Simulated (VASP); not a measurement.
A VASP calculation is set up with these files.

INCAR:
```
# general
SYSTEM   =  WN
PREC     =  Accurate
ENCUT    =  520
LREAL    =  .FALSE.
LASPH    =  .TRUE.

# electronic loop
EDIFF    =  1E-6
NELM     =  100
ALGO     =  Normal
LMAXMIX  =  6
LMIXTAU  =  .TRUE.

# smearing
ISMEAR   =  1
SIGMA    =  0.1

# functional
METAGGA  =  R2SCAN

# ions
IBRION   =  2
NSW      =  60
ISIF     =  3
EDIFFG   =  -0.01

# output
LWAVE    =  .FALSE.
LCHARG   =  .FALSE.
```

**KPOINTS**
```
Automatic mesh
0
Gamma
13 13 13
0 0 0
```

**POSCAR**
```
WN
1
    0.0000000000     2.1705986637     2.1705986637
    2.1705986637    -0.0000000000     2.1705986637
    2.1705986637     2.1705986637     0.0000000000
N W
1 1
Direct
  0.5000000000   0.5000000000   0.5000000000
  0.0000000000   0.0000000000   0.0000000000
```

POTCAR, in this order: N W_sv (PBE.64 set). Program: vasp_std.

Write an equivalent input for the unnamed code.

One equivalent input (not run):
Unnamed-code input:
```yaml
crystal:
  lattice:
    - [0.0000000, 2.1705987, 2.1705987]
    - [2.1705987, 0.0000000, 2.1705987]
    - [2.1705987, 2.1705987, 0.0000000]
  atoms:
    - { symbol: N, position: [0.5000000, 0.5000000, 0.5000000] }
    - { symbol: W, position: [0.0000000, 0.0000000, 0.0000000] }
kpoints:
  mp_grid: { grid: [13, 13, 13] }
hamiltonian:
  xc: r2scan
  pseudopotentials: { kind: paw }
scf:
  occupations: { method: methfessel_paxton, width: 0.1 }
  max_iter: 100
relax:
  max_steps: 60
  f_tol: 0.01
  cell: {}
output: { forces: true, stress: true, eigenvalues: true }
```
Limits of the translation: each code has its own PAW files, so the cut-off isn't converted (ENCUT is set for VASP's; basis.ecutwfc is left out, and the unnamed code then takes the one that its files recommend); the unnamed code stops its SCF on the density residual and VASP on the energy change (EDIFF).

The structure comes from a measured WN entry (Fm-3m) of the Crystallography Open Database, whose conditions weren't checked. This run relaxes it. Symmetry was kept, so distortions that lower it aren't found. The start is the result of an earlier pass.
